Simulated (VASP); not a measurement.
# EuI2 (Fm-3m) in VASP: single point with PBE+U

Aim: the single point of EuI2 with PBE+U.

Everything below comes from runs of VASP 6.6.1. Logs are shortened: lines on timing, memory, paths and dates and some standing lists are left out, and cuts for length are marked.

## (1) The cell of the first run

The structure is cubic, space group Fm-3m (No. 225). The conventional cell has a = 8.024 Å, b = 8.024 Å, c = 8.024 Å, α = 90.00°, β = 90.00°, γ = 90.00°. Eu (site symmetry m-3m) has 8 I at 3.47 Å within 4.6 Å. Within 4.6 Å of I (site symmetry -43m) lie 4 Eu at 3.47 Å and 6 I at 4.01 Å.

## (2) Single point, PBE+U, collinear spin, ferromagnetic start

The input, INCAR:

```
PREC     = Accurate       # precision mode
ENCUT    = 600            # plane-wave cutoff, eV
EDIFF    = 1E-6           # SCF threshold, eV
ISMEAR   = 0              # smearing method
SIGMA    = 0.05           # smearing width, eV
LREAL    = F              # projectors in reciprocal space
LASPH    = T              # aspherical terms in the spheres
NELM     = 200            # most SCF steps
ALGO     = Normal         # electronic algorithm
ISIF     = 2              # what is computed and relaxed
LWAVE    = F              # write WAVECAR
LCHARG   = F              # write CHGCAR
ISPIN    = 2              # spin polarisation
MAGMOM   = 7 0 0          # initial moments
LORBIT   = 11             # projections on sites
LMAXMIX  = 6              # l up to which the mixer works
LDAU     = T              # DFT+U
LDAUTYPE = 2            
LDAUL    = 3 -1           # shell
LDAUU    = 6 0            # U, eV
LDAUJ    = 0 0          
LDAUPRINT= 1            
GGA      = PE             # functional
NBANDS   = 26             # bands
GGA_COMPAT= F
```

The input, KPOINTS:

```
regular mesh
0
Gamma
  6 6 6
```

The input, POSCAR:

```
EuI2
1.0
    0.0000000000      4.0119723796      4.0119723796
    4.0119723796      0.0000000000      4.0119723796
    4.0119723796      4.0119723796      0.0000000000
Eu I
1 2
Direct
    0.0000000000      0.0000000000      0.0000000000
    0.2500000000      0.2500000000      0.2500000000
    0.7500000000      0.7500000000      0.7500000000
```

Potentials or basis: VASP PAW PBE potentials, release 64 (Eu, I).

Started as:

```console
> cat potpaw_PBE.64/Eu/POTCAR potpaw_PBE.64/I/POTCAR > POTCAR
> mpirun -np 1 vasp_std > vasp.out
```

OUTCAR:

```text
PREC = Accurate
   ENCUT = 600
   EDIFF = 1E-6
   ISMEAR = 0
   LREAL = F
   LASPH = T
   NELM = 200
   ISIF = 2
   ISPIN = 2
   LORBIT = 11
   GGA = PE

 ion  position               nearest neighbor table
   1  0.000  0.000  0.000-   2 3.47   3 3.47   3 3.47   3 3.47   3 3.47   2 3.47   2 3.47   2 3.47

   2  0.250  0.250  0.250-   1 3.47   1 3.47   1 3.47   1 3.47
   3  0.750  0.750  0.750-   1 3.47   1 3.47   1 3.47   1 3.47

  LATTYP: Found a face centered cubic cell.
 ALAT       =     8.0239447592

  Lattice vectors:

 A1 = (   0.0000000000,   4.0119723796,   4.0119723796)
 A2 = (   4.0119723796,   0.0000000000,   4.0119723796)
 A3 = (   4.0119723796,   4.0119723796,   0.0000000000)

Analysis of symmetry for initial positions (statically):
=====================================================================
 Subroutine PRICEL returns:
 Original cell was already a primitive cell.

 Routine SETGRP: Setting up the symmetry group for a
 face centered cubic supercell.

 Subroutine GETGRP returns: Found 48 space group operations
 (whereof 48 operations were pure point group operations)
 out of a pool of 48 trial point group operations.

The static configuration has the point symmetry O_h .

Analysis of symmetry for dynamics (positions and initial velocities):
=====================================================================
 Subroutine PRICEL returns:
 Original cell was already a primitive cell.

 Routine SETGRP: Setting up the symmetry group for a
 face centered cubic supercell.

 Subroutine GETGRP returns: Found 48 space group operations
 (whereof 48 operations were pure point group operations)
 out of a pool of 48 trial point group operations.

The dynamic configuration has the point symmetry O_h .

Analysis of structural, dynamic, and magnetic symmetry:
=====================================================================
 Subroutine PRICEL returns:
 Original cell was already a primitive cell.

 Routine SETGRP: Setting up the symmetry group for a
 face centered cubic supercell.

 Subroutine GETGRP returns: Found 48 space group operations
 (whereof 48 operations were pure point group operations)
 out of a pool of 48 trial point group operations.

The overall configuration has the point symmetry O_h .

 Subroutine INISYM returns: Found 48 space group operations
 (whereof 48 operations are pure point group operations),
 and found     1 'primitive' translations

----------------------------------------------------------------------------------------

                                     Primitive cell

  volume of cell :     129.1528

  direct lattice vectors                    reciprocal lattice vectors
     0.000000000  4.011972380  4.011972380    -0.124626980  0.124626980  0.124626980
     4.011972380  0.000000000  4.011972380     0.124626980 -0.124626980  0.124626980
     4.011972380  4.011972380  0.000000000     0.124626980  0.124626980 -0.124626980

  length of vectors
     5.673785751  5.673785751  5.673785751     0.215860261  0.215860261  0.215860261

  position of ions in fractional coordinates (direct lattice)
[... 125 lines left out ...]
  0.0000 -0.0000  0.0000 -0.0000  0.9808  0.0000 -0.0004
  0.0000  0.0000 -0.0000  0.0000  0.0000  0.9804  0.0000
 -0.0000  0.0000 -0.0000 -0.0000 -0.0004  0.0000  0.9810

spin component  2

  0.0005  0.0000  0.0001 -0.0000 -0.0000 -0.0000  0.0000
  0.0000  0.0024 -0.0000 -0.0000 -0.0000 -0.0000 -0.0000
  0.0001 -0.0000  0.0004  0.0000  0.0000  0.0000 -0.0000
 -0.0000 -0.0000  0.0000  0.0006 -0.0000 -0.0000  0.0000
 -0.0000 -0.0000  0.0000 -0.0000  0.0004  0.0000 -0.0001
 -0.0000 -0.0000  0.0000 -0.0000  0.0000  0.0003 -0.0000
  0.0000 -0.0000 -0.0000  0.0000 -0.0001 -0.0000  0.0005

 occupancies and eigenvectors

  o =  0.0003  v =  0.0000  0.0000  0.0000  0.0000  0.0000  0.0000  0.0000  0.0001  0.0000 -0.0001  0.0000 -0.0000  1.0000 -0.0000      0.0000  0.0000  0.0000  0.0000  0.0000  0.0000  0.0000  0.0000  0.0000  0.0000  0.0000  0.0000  0.0000  0.0000
  o =  0.0003  v =  0.0000  0.0000  0.0000  0.0000  0.0000  0.0000  0.0000  0.6124 -0.0000 -0.7906  0.0000  0.0003 -0.0002  0.0003      0.0000  0.0000  0.0000  0.0000  0.0000  0.0000  0.0000  0.0000  0.0000  0.0000  0.0000  0.0000  0.0000  0.0000
  o =  0.0003  v =  0.0000  0.0000  0.0000  0.0000  0.0000  0.0000  0.0000  0.0003 -0.0000 -0.0003  0.0000 -0.7906 -0.0000 -0.6124      0.0000  0.0000  0.0000  0.0000  0.0000  0.0000  0.0000  0.0000  0.0000  0.0000  0.0000  0.0000  0.0000  0.0000
  o =  0.0006  v =  0.0000  0.0000  0.0000  0.0000  0.0000  0.0000  0.0000 -0.0000 -0.0000 -0.0000 -1.0000 -0.0001  0.0000  0.0002      0.0000  0.0000  0.0000  0.0000  0.0000  0.0000  0.0000  0.0000  0.0000  0.0000  0.0000  0.0000  0.0000  0.0000
  o =  0.0006  v =  0.0000  0.0000  0.0000  0.0000  0.0000  0.0000  0.0000  0.7906  0.0000  0.6124 -0.0000  0.0002 -0.0000 -0.0002      0.0000  0.0000  0.0000  0.0000  0.0000  0.0000  0.0000  0.0000  0.0000  0.0000  0.0000  0.0000  0.0000  0.0000
  o =  0.0006  v =  0.0000  0.0000  0.0000  0.0000  0.0000  0.0000  0.0000  0.0002  0.0000  0.0002  0.0002 -0.6124 -0.0000  0.7906      0.0000  0.0000  0.0000  0.0000  0.0000  0.0000  0.0000  0.0000  0.0000  0.0000  0.0000  0.0000  0.0000  0.0000
  o =  0.0024  v =  0.0000  0.0000  0.0000  0.0000  0.0000  0.0000  0.0000  0.0000  1.0000 -0.0000  0.0000 -0.0000 -0.0000 -0.0000      0.0000  0.0000  0.0000  0.0000  0.0000  0.0000  0.0000  0.0000  0.0000  0.0000  0.0000  0.0000  0.0000  0.0000
  o =  0.9804  v =  0.0000 -0.0000 -0.0000  0.0000  0.7904 -0.0200  0.6123  0.0000  0.0000  0.0000  0.0000  0.0000  0.0000  0.0000      0.0000  0.0000  0.0000  0.0000  0.0000  0.0000  0.0000  0.0000  0.0000  0.0000  0.0000  0.0000  0.0000  0.0000
  o =  0.9804  v = -0.6124  0.0000  0.7906  0.0000  0.0000  0.0000 -0.0000  0.0000  0.0000  0.0000  0.0000  0.0000  0.0000  0.0000      0.0000  0.0000  0.0000  0.0000  0.0000  0.0000  0.0000  0.0000  0.0000  0.0000  0.0000  0.0000  0.0000  0.0000
  o =  0.9804  v =  0.0000 -0.0000  0.0000  0.0000 -0.0158 -0.9998 -0.0122  0.0000  0.0000  0.0000  0.0000  0.0000  0.0000  0.0000      0.0000  0.0000  0.0000  0.0000  0.0000  0.0000  0.0000  0.0000  0.0000  0.0000  0.0000  0.0000  0.0000  0.0000
  o =  0.9813  v =  0.0000  0.0000 -0.0000  0.0294  0.6121  0.0000 -0.7902  0.0000  0.0000  0.0000  0.0000  0.0000  0.0000  0.0000      0.0000  0.0000  0.0000  0.0000  0.0000  0.0000  0.0000  0.0000  0.0000  0.0000  0.0000  0.0000  0.0000  0.0000
  o =  0.9813  v = -0.7906 -0.0000 -0.6124 -0.0000 -0.0000 -0.0000  0.0000  0.0000  0.0000  0.0000  0.0000  0.0000  0.0000  0.0000      0.0000  0.0000  0.0000  0.0000  0.0000  0.0000  0.0000  0.0000  0.0000  0.0000  0.0000  0.0000  0.0000  0.0000
  o =  0.9813  v =  0.0000  0.0000  0.0000 -0.9996  0.0180 -0.0000 -0.0232  0.0000  0.0000  0.0000  0.0000  0.0000  0.0000  0.0000      0.0000  0.0000  0.0000  0.0000  0.0000  0.0000  0.0000  0.0000  0.0000  0.0000  0.0000  0.0000  0.0000  0.0000
  o =  0.9833  v =  0.0000  1.0000 -0.0000  0.0000 -0.0000 -0.0000  0.0000  0.0000  0.0000  0.0000  0.0000  0.0000  0.0000  0.0000      0.0000  0.0000  0.0000  0.0000  0.0000  0.0000  0.0000  0.0000  0.0000  0.0000  0.0000  0.0000  0.0000  0.0000

 number of electron      30.9999999 magnetization       6.9999999

 Free energy of the ion-electron system (eV)
  ---------------------------------------------------
  ext. energy  EPLUGINS =         0.00000000
  ---------------------------------------------------
  free energy    TOTEN  =       -18.67213468 eV

  energy without entropy =      -18.67213468  energy(sigma->0) =      -18.67213468

 E-fermi :   2.3642     XC(G=0):  -7.9612

 val. band max:        2.0201737982   @ k =   0.5000   0.5000   0.0000
 cond. band min:       4.5599055014   @ k =   0.5000   0.5000   0.0000
 fundamental gap:      2.5397317032
 Fermi energy:         2.3641806228

 spin component 1

 k-point     1 :       0.0000    0.0000    0.0000
  band No.  band energies     occupation
      1     -37.7667      1.00000
      2     -16.6977      1.00000
      3     -16.6977      1.00000
      4     -16.6977      1.00000
      5     -10.1096      1.00000
      6      -9.2032      1.00000
[... 453 lines left out ...]
     25       7.6643      0.00000
     26       8.5838      0.00000
 Fermi energy:         2.3641806228

 spin component 2

 k-point     1 :       0.0000    0.0000    0.0000
  band No.  band energies     occupation
      1     -34.5957      1.00000
      2     -14.4159      1.00000
      3     -14.4159      1.00000
      4     -14.4159      1.00000
      5     -10.1207      1.00000
      6      -9.2225      1.00000
[... 453 lines left out ...]
     25      11.5756      0.00000
     26      11.6106      0.00000

------------------------ aborting loop because EDIFF is reached ----------------------------------------

  FORCE on cell =-STRESS in cart. coord.  units (eV):
  Direction    XX          YY          ZZ          XY          YZ          ZX
  --------------------------------------------------------------------------------------
  -------------------------------------------------------------------------------------
  Total        0.0411622      0.0411622      0.0411622      0.0000000      0.0000000      0.0000000
  in kB        0.5106289      0.5106289      0.5106289      0.0000000      0.0000000      0.0000000
  external PRESSURE =       0.5106289 kB  Pullay stress =       0.0000000 kB

 VOLUME and BASIS-vectors are now :
 -----------------------------------------------------------------------------
  energy-cutoff  :      600.00
  volume of cell :      129.15
      direct lattice vectors                 reciprocal lattice vectors
     0.000000000  4.011972380  4.011972380    -0.124626980  0.124626980  0.124626980
     4.011972380  0.000000000  4.011972380     0.124626980 -0.124626980  0.124626980
     4.011972380  4.011972380  0.000000000     0.124626980  0.124626980 -0.124626980

 POSITION                                       TOTAL-FORCE (eV/Angst)
 -----------------------------------------------------------------------------------
      0.00000      0.00000      0.00000         0.000000     -0.000000      0.000000
      2.00599      2.00599      2.00599        -0.000000      0.000000      0.000000
      6.01796      6.01796      6.01796        -0.000000     -0.000000     -0.000000
 -----------------------------------------------------------------------------------
    total drift:                                0.000000     -0.000000     -0.000000

  FREE ENERGIE OF THE ION-ELECTRON SYSTEM (eV)
  ---------------------------------------------------
  free  energy   TOTEN  =       -18.6721346807 eV

  energy  without entropy=      -18.6721346807  energy(sigma->0) =      -18.67213468

 total charge

# of ion       s       p       d       f       tot
--------------------------------------------------
    1        2.019   5.773   0.158   6.867  14.816
    2        1.500   2.836   0.007   0.000   4.344
    3        1.500   2.836   0.007   0.000   4.344
--------------------------------------------------
tot          5.020  11.445   0.173   6.867  23.504

 magnetization (x)

# of ion       s       p       d       f       tot
--------------------------------------------------
    1       -0.017  -0.121   0.029   6.857   6.748
    2       -0.001  -0.025   0.001   0.000  -0.025
    3       -0.001  -0.025   0.001   0.000  -0.025
--------------------------------------------------
tot         -0.019  -0.170   0.031   6.857   6.698
```

It took 5.2 min on 1 thread of Intel Xeon (Emerald Rapids), shared host; peak memory 0.48 GiB.

Results:

```
Free energy                                           : -18.6721 eV
Pressure                                              : 0.1 GPa
Band gap on the k mesh                                : 2.54 eV
Net moment                                            : 7.00 μB per cell
Site moments                                          : Eu +6.75; I -0.03 μB
Valence electrons inside the program's atomic spheres : Eu 14.82; I 4.34
```

Levels at points of the mesh, in eV from the valence-band top:
Spin up:
| k point | band 16 | band 17 | band 18 | band 19 | band 20 | band 21 | band 22 | band 23 |
| --- | --- | --- | --- | --- | --- | --- | --- | --- |
| (0.00, 0.00, 0.00) | -0.68 | -0.40 | -0.40 | -0.40 | 2.93 | 3.13 | 3.13 | 5.18 |
| (0.50, 0.00, 0.00) | -0.68 | -0.61 | -0.61 | -0.61 | 3.56 | 3.56 | 4.14 | 5.31 |
| (0.50, 0.50, 0.00) | -0.69 | -0.66 | -0.66 | 0.00 | 2.54 | 3.99 | 4.08 | 4.64 |
Spin down:
| k point | band 9 | band 10 | band 11 | band 12 | band 13 | band 14 | band 15 | band 16 |
| --- | --- | --- | --- | --- | --- | --- | --- | --- |
| (0.00, 0.00, 0.00) | -2.68 | -0.81 | -0.81 | -0.81 | 3.22 | 3.65 | 3.65 | 5.39 |
| (0.50, 0.00, 0.00) | -2.11 | -1.91 | -1.71 | -1.71 | 4.21 | 4.21 | 4.88 | 5.66 |
| (0.50, 0.50, 0.00) | -2.63 | -0.81 | -0.81 | -0.31 | 2.94 | 4.64 | 4.89 | 5.36 |

Eigenvalues of the final occupation matrices:
| site | spin | trace | eigenvalues |
| --- | --- | --- | --- |
| site 1 f | 1 | 6.87 | 0.98 0.98 0.98 0.98 0.98 0.98 0.98 |
| site 1 f | 2 | 0.01 | 0.00 0.00 0.00 0.00 0.00 0.00 0.00 |

Caveat: spin-orbit coupling is left out, which moves the levels of the heavy elements. A k mesh can miss the band edges.
